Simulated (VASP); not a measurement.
Level of theory: LDA (Ceperley-Alder, Perdew-Zunger), VASP's LDA PAW potentials (set 64) (plane waves; VASP).

Input for VASP

File POSCAR:
```
ZnGeP2
1.0
 -2.6088184950   2.6088184950   5.1533572936
  2.6088184950  -2.6088184950   5.1533572936
  2.6088184950   2.6088184950  -5.1533572936
Zn Ge P
2 2 4
Cartesian
  0.0000000000   0.0000000000   0.0000000000
 -0.0000000000   2.6088184950   2.5766786468
  2.6088184950   2.6088184950   0.0000000000
  2.6088184950   0.0000000000   2.5766786468
  1.3109895643   1.3044092475   6.4416966170
  3.9132277425   1.2978289307  -1.2883393234
  1.2978289307   1.3044092475   1.2883393234
 -1.3044092475   1.3109895643   3.8650179702
```

**INCAR**
```
! general
SYSTEM  = ZnGeP2
PREC    = Accurate
ENCUT   = 500
LREAL   = .False.
LASPH   = .True.

! electronic loop
EDIFF   = 1E-6
NELM    = 100
ALGO    = Normal
LMAXMIX = 4

! smearing
ISMEAR  = 0
SIGMA   = 0.05

! ions
IBRION  = 2
NSW     = 40
ISIF    = 3
EDIFFG  = -0.02
PSTRESS = 100

! output
LWAVE   = .False.
LCHARG  = .False.
```

**KPOINTS**
```
Automatic
0
G
  6 6 6
0 0 0
```

POTCAR, in this order: Zn Ge_d P (LDA.64 set). Program: vasp_std.

Predict the energy per atom (σ→0, without the pressure–volume term) and the band gap (on the k-mesh).

The energy per atom (σ→0) comes out as -4.946 eV/atom and the band gap (on the k-mesh) is 0.94 eV.

### OSZICAR
```
...
DAV:   8    -0.395818831222E+02    0.28043E-01   -0.13675E-01  3178   0.254E+00    0.163E+00
DAV:   9    -0.395716978885E+02    0.10185E-01   -0.37412E-02  3362   0.118E+00    0.189E-01
DAV:  10    -0.395716287339E+02    0.69155E-04   -0.34229E-03  3047   0.561E-01    0.132E-01
DAV:  11    -0.395716348429E+02   -0.61091E-05   -0.40700E-04  3229   0.206E-01    0.704E-02
DAV:  12    -0.395716403388E+02   -0.54959E-05   -0.12153E-04  3178   0.186E-01    0.136E-02
DAV:  13    -0.395716380470E+02    0.22917E-05   -0.26863E-05  2922   0.806E-02    0.716E-03
DAV:  14    -0.395716382347E+02   -0.18762E-06   -0.54290E-06  2553   0.147E-02
   1 F= -.30815202E+02 E0= -.30815202E+02  d E =-.308152E+02
```

The compound is ZnGeP2 in the chalcopyrite structure. It was relaxed first under an external pressure of 10 GPa. With PSTRESS set, F and E0 in the last line of OSZICAR include the pressure–volume term, so they are enthalpies.
